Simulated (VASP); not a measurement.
Given:

```
TiO2
1.0
   -1.85949     1.85949     4.46650
    1.85949    -1.85949     4.46650
    1.85949     1.85949    -4.46650
Ti O
2 4
Direct
  0.75000   0.25000   0.50000
  0.00000   0.00000   0.00000
  0.53314   0.03314   0.50000
  0.78314   0.78314   0.00000
  0.21686   0.21686   0.00000
  0.96686   0.46686   0.50000
```

These are PBEsol GGA, VASP's PBE PAW potentials (set 64) (plane waves; VASP) values and carry that method's errors. Settings: 620 eV cut-off, 8×8×8 Γ-centred mesh, Gaussian smearing of 0.050 eV, potentials Ti_sv O.

The ions, cell shape and volume at an external pressure of 20.0 GPa are relaxed. What does this cell relax into?

```
TiO2
1.0
   -1.86655     1.86655     4.41539
    1.86655    -1.86655     4.41539
    1.86655     1.86655    -4.41539
Ti O
2 4
Direct
  0.75000   0.25000   0.50000
  0.00000   0.00000   0.00000
  0.53142   0.03142   0.50000
  0.78142   0.78142   0.00000
  0.21858   0.21858   0.00000
  0.96858   0.46858   0.50000
```
Space group I4_1/amd (141), at a tolerance of 0.03 Å.

The compound is TiO2 in the anatase structure, one of several forms; rutile is the usual stable one at ambient pressure. This run relaxes anatase under an external pressure of 20 GPa, from a cell already close to that pressure. Symmetry was kept, so distortions that lower it aren't found.
